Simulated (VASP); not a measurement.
# H₂: screened Coulomb integrals of an active space by constrained RPA

H₂, molecule in box, 2 atoms in the cell.

| Functional | Screened Coulomb integral, mean over all pairs of target states (eV) | Bare Coulomb integral, mean over all pairs (eV) | Screened exchange between different states, mean (eV) | Bare exchange between different states, mean (eV) | Time (s) |
|---|---|---|---|---|---|
| LDA | 9.30 | 10.15 | 0.44 | 0.56 | 54 |
| PBE | 9.36 | 10.20 | 0.43 | 0.55 | 52 |
| r2SCAN | 9.79 | 10.52 | 0.61 | 0.74 | 91 |
| PBE0 | 9.44 | 10.14 | 0.39 | 0.49 | 48 |
| HSE06 | 9.41 | 10.16 | 0.39 | 0.50 | 58 |

Limits: state 2 reaches far out, so the box's size bears on the integrals with it; the molecule sits in a small periodic box, and no larger one was tried.

## Input of the first row

INCAR.step1:
```
SYSTEM = H
ENCUT = 420 ; PREC = Accurate
ISMEAR = -1 ; SIGMA = 0.02
LASPH = .TRUE. ; EDIFF = 1E-7
GGA = CA ; ALGO = Normal
NELM = 150 ; LWAVE = .TRUE.
LCHARG = .FALSE.
```

INCAR.step2, as INCAR.step1 but for:
```
- ALGO = Normal
- NELM = 150
+ ALGO = Exact
+ NELM = 1
+ NBANDS = 121
+ LOPTICS = .TRUE.
```

INCAR.step3:
```
SYSTEM = H
ENCUT = 420 ; PREC = Accurate
ISMEAR = -1 ; SIGMA = 0.02
LASPH = .TRUE. ; GGA = CA
ALGO = CRPA ; NBANDS = 124
ENCUTGW = 90 ; PRECFOCK = Fast
LOCALIZED_BASIS = BLOCH ; LWAVE = .FALSE.
LCHARG = .FALSE. ; NCRPA_BANDS = 1 2
NTARGET_STATES = 1 2
```

KPOINTS:
```
k-points
0
Gamma
  1 1 1
```

POSCAR:
```
H
1.0
    5.6400000000      0.0000000000      0.0000000000
    0.0000000000      5.2000000000      0.0000000000
    0.0000000000      0.0000000000      5.3300000000
H
2
Direct
    0.5566134800      0.4809230800      0.5310506600
    0.4433865200      0.5190769200      0.4689493400
```

Commands (each step's output is kept before the next begins):
```
cat potpaw_LDA.64/H_GW/POTCAR > POTCAR
cp INCAR.step1 INCAR
mpirun -np 4 vasp_std > vasp.out
cp INCAR.step2 INCAR
mpirun -np 4 vasp_std > vasp.out
cp INCAR.step3 INCAR
mpirun -np 4 vasp_std > vasp.out
```

Changes of the last row against the first:
```
(all steps)
- GGA = CA
+ GGA = PE
+ LHFCALC = True
+ HFSCREEN = 0.2
- cat potpaw_LDA.64/H_GW/POTCAR > POTCAR
+ cat potpaw_PBE.64/H_GW/POTCAR > POTCAR
```

VASP 6.6.1 took 54 s on 4 cores (Intel Xeon Platinum 8488C (Sapphire Rapids)), a shared host.
